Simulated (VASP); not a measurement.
# Ir in VASP: single point with r2SCAN

Aim: the single point of Ir with r2SCAN.

All numbers are computed with VASP 6.6.1; they aren't measurements. Logs are shortened: lines on timing, memory, paths and dates and some standing lists are left out, and cuts for length are marked.

## Step 1: The slab as given

The cell holds a slab with vacuum, 4 atoms: a = 2.715 Å, b = 2.715 Å, c = 24.651 Å, α = 90.00°, β = 90.00°, γ = 60.00°.

The cell was built by a generator and needn't be a form met in nature.

## Step 2: Single point, r2SCAN

POSCAR reads:

```
Ir
1.0
    2.7152900398      0.0000000000      0.0000000000
    1.3576450199      2.3515101531      0.0000000000
    0.0000000000      0.0000000000     24.6510751011
Ir
4
Direct
    0.0000000000      0.0000000000      0.3650956383
    0.3333333333      0.3333333333      0.4550318794
    0.6666666667      0.6666666667      0.5437547377
    0.0000000000      0.0000000000      0.6321567226
```

INCAR.step1 reads:

```
PREC = Accurate ; ENCUT = 520
ISMEAR = -1 ; SIGMA = 0.1
LREAL = F ; LASPH = T
NELM = 80 ; LDIPOL = T
IDIPOL = 3 ; DIPOL = 0.5 0.5 0.499
NBANDS = 26 ; GGA = PE
ALGO = Normal ; EDIFF = 1E-4
LWAVE = T ; LCHARG = F
```

INCAR.step2 reads:

```
PREC = Accurate ; ENCUT = 520
EDIFF = 1E-6 ; ISMEAR = -1
SIGMA = 0.1 ; LREAL = F
LASPH = T ; NELM = 80
ALGO = Normal ; ISIF = 2
LWAVE = F ; LCHARG = F
LDIPOL = T ; IDIPOL = 3
DIPOL = 0.5 0.5 0.499 ; METAGGA = R2SCAN
LMIXTAU = T ; NBANDS = 26
ISTART = 1
```

KPOINTS reads:

```
Automatic mesh
0
Gamma
  13 13 1
```

Potentials or basis: VASP PAW PBE potentials, release 64 (Ir).

Command:

```console
> cat potpaw_PBE.64/Ir/POTCAR > POTCAR
> cp INCAR.step1 INCAR
> mpirun -np 1 vasp_std > vasp.out
> cp INCAR.step2 INCAR
> mpirun -np 1 vasp_std > vasp.out
```

OUTCAR:

```text
PREC = Accurate
   ENCUT = 520
   EDIFF = 1E-6
   ISMEAR = -1
   LREAL = F
   LASPH = T
   NELM = 80
   ISIF = 2
   METAGGA = R2SCAN
   ISTART = 1

 ion  position               nearest neighbor table
   1  0.000  0.000  0.365-   2 2.72   2 2.72   2 2.72
   2  0.333  0.333  0.455-   3 2.69   3 2.69   3 2.69   1 2.72   1 2.72   1 2.72
   3  0.667  0.667  0.544-   4 2.68   4 2.68   4 2.68   2 2.69   2 2.69   2 2.69
   4  0.000  0.000  0.632-   3 2.68   3 2.68   3 2.68

  LATTYP: Found a hexagonal cell.
 ALAT       =     2.7152900398
 C/A-ratio  =     9.0786158163

  Lattice vectors:

 A1 = (  -1.3576450199,  -2.3515101531,   0.0000000000)
 A2 = (   2.7152900398,   0.0000000000,   0.0000000000)
 A3 = (   0.0000000000,   0.0000000000,  24.6510751011)

Analysis of symmetry for initial positions (statically):
=====================================================================
 Subroutine PRICEL returns:
 Original cell was already a primitive cell.

 Routine SETGRP: Setting up the symmetry group for a
 hexagonal supercell.

 Subroutine GETGRP returns: Found  6 space group operations
 (whereof  6 operations were pure point group operations)
 out of a pool of 24 trial point group operations.

The static configuration has the point symmetry C_3v.

Analysis of symmetry for dynamics (positions and initial velocities):
=====================================================================
 Subroutine PRICEL returns:
 Original cell was already a primitive cell.

 Routine SETGRP: Setting up the symmetry group for a
 hexagonal supercell.

 Subroutine GETGRP returns: Found  6 space group operations
 (whereof  6 operations were pure point group operations)
 out of a pool of 24 trial point group operations.

The dynamic configuration has the point symmetry C_3v.

 Subroutine INISYM returns: Found  6 space group operations
 (whereof  6 operations are pure point group operations),
 and found     1 'primitive' translations

----------------------------------------------------------------------------------------

                                     Primitive cell

  volume of cell :     157.3979

  direct lattice vectors                    reciprocal lattice vectors
     2.715290040  0.000000000  0.000000000     0.368284782 -0.212629318  0.000000000
     1.357645020  2.351510153  0.000000000     0.000000000  0.425258636  0.000000000
     0.000000000  0.000000000 24.651075101     0.000000000  0.000000000  0.040566182

[... 89 lines left out ...]
   ISIF   =      2    stress and relaxation
   ISYM   =      2    0-nonsym 1-usesym 2-fastsym
   POTIM  = 0.5000    time-step for ionic-motion
   TEBEG  =    0.0;   TEEND  =   0.0 temperature during run
   PSTRESS=    0.0 pullay stress
   NELECT =      36.0000    total number of electrons
   NUPDOWN=      -1.0000    fix difference up-down
   EMIN   =  10.00;   EMAX   =-10.00  energy-range for DOS
   EFERMI =   0.00;   METHOD = LEGACY
   ISMEAR =    -1;   SIGMA  =   0.10  broadening in eV -4-tet -1-fermi 0-gaus
   EFERMI_NEDOS =   21; number of points for ismear=-14 and -15
   IALGO  =     38    algorithm
   IMIX   =      4    mixing-type and parameters
     AMIX     =   0.40;   BMIX     =  1.00
     AMIX_MAG =   1.60;   BMIX_MAG =  1.00
  volume/ion in A,a.u.               =      39.35       265.54
  Fermi-wavevector in a.u.,A,eV,Ry     =   1.001174  1.891944 13.637778  1.002348
  Thomas-Fermi vector in A             =   2.133578
   LORBIT       =      0    0 simple, 1 ext, 2 COOP (PROOUT), +10 PAW based schemes
   METAGGA = R2SCAN    functional components
   LHFCALC =     F    Hartree Fock is set to
   AEXX    =    0.0000 exact exchange contribution
   IVDW    =     0    specifies the selected vdW correction
   LEPSILON=     F    determine dielectric tensor
   LRPA    =     F    only Hartree local field effects (RPA)
 non-spin polarized calculation
  energy-cutoff  :      520.00
  volume of cell :      157.40
 maximum number of plane-waves:      4277
   NGX = 11   NGY = 11   NGZ = 91

 dipolmoment           0.000000      0.000000      0.000095 electrons x Angstroem

 number of electron      35.9999999 magnetization

 dipolmoment           0.000000      0.000000     -0.000756 electrons x Angstroem

 Free energy of the ion-electron system (eV)
  ---------------------------------------------------
  ext. energy  EPLUGINS =         0.00000000
  ---------------------------------------------------
  free energy    TOTEN  =      -207.56896411 eV

  energy without entropy =     -207.41779721  energy(sigma->0) =     -207.49338066

 E-fermi :   0.0721     XC(G=0):  -6.2279

 val. band max:        0.0701870649   @ k =   0.3846   0.0000   0.0000
 cond. band min:       0.0806379484   @ k =   0.1538   0.0000   0.0000
 fundamental gap:      0.0104508835
 Fermi energy:         0.0720878048

 k-point     1 :       0.0000    0.0000    0.0000
  band No.  band energies     occupation
      1     -10.9096      2.00000
      2      -9.3120      2.00000
      3      -8.1203      2.00000
      4      -8.0057      2.00000
      5      -4.0627      2.00000
      6      -3.9917      2.00000
[... 598 lines left out ...]
     25       7.8637      0.00000
     26       7.8877      0.00000

------------------------ aborting loop because EDIFF is reached ----------------------------------------

 vacuum level on the upper side and lower side of the slab       (xc-potential included)        -0.067        -0.030

  FORCE on cell =-STRESS in cart. coord.  units (eV):
  Direction    XX          YY          ZZ          XY          YZ          ZX
  --------------------------------------------------------------------------------------
  -------------------------------------------------------------------------------------
  Total       -2.9578674     -2.9578674     -0.1357885      0.0000000      0.0000000      0.0000000
  in kB      -30.1085837    -30.1085837     -1.3822118      0.0000000      0.0000000      0.0000000
  external PRESSURE =     -20.5331264 kB  Pullay stress =       0.0000000 kB

 VOLUME and BASIS-vectors are now :
 -----------------------------------------------------------------------------
  energy-cutoff  :      520.00
  volume of cell :      157.40
      direct lattice vectors                 reciprocal lattice vectors
     2.715290040  0.000000000  0.000000000     0.368284782 -0.212629318  0.000000000
     1.357645020  2.351510153  0.000000000     0.000000000  0.425258636  0.000000000
     0.000000000  0.000000000 24.651075101     0.000000000  0.000000000  0.040566182

 POSITION                                       TOTAL-FORCE (eV/Angst)
 -----------------------------------------------------------------------------------
      0.00000      0.00000      9.00000         0.000000     -0.000000      0.288517
      1.35765      0.78384     11.21703         0.000000      0.000000     -0.415243
      2.71529      1.56767     13.40414        -0.000000     -0.000000      0.009391
      0.00000      0.00000     15.58334        -0.000000     -0.000000      0.117335
 -----------------------------------------------------------------------------------
    total drift:                               -0.000001     -0.000001     -0.000321

  FREE ENERGIE OF THE ION-ELECTRON SYSTEM (eV)
  ---------------------------------------------------
  free  energy   TOTEN  =      -207.5689641084 eV

  energy  without entropy=     -207.4177972082  energy(sigma->0) =     -207.49338066

 vacuum level on the upper side and lower side of the slab         5.545         5.579
```

It took 5.2 min on 1 thread of Intel Xeon 6975P-C (Granite Rapids), shared host; peak memory 0.32 GiB.

Results:

```
Free energy            : -207.5690 eV
Largest force          : 0.415 eV/Å
Band gap on the k mesh : none (metal or under the smearing width)
```

Forces in eV/Å, atoms in the order of the input:
```
Ir   0.000  0.000  0.289
Ir   0.000  0.000 -0.415
Ir   0.000  0.000  0.009
Ir   0.000  0.000  0.117
```

Caveat: the PAW data sets were made with another functional, which shifts forces and pressure a little.
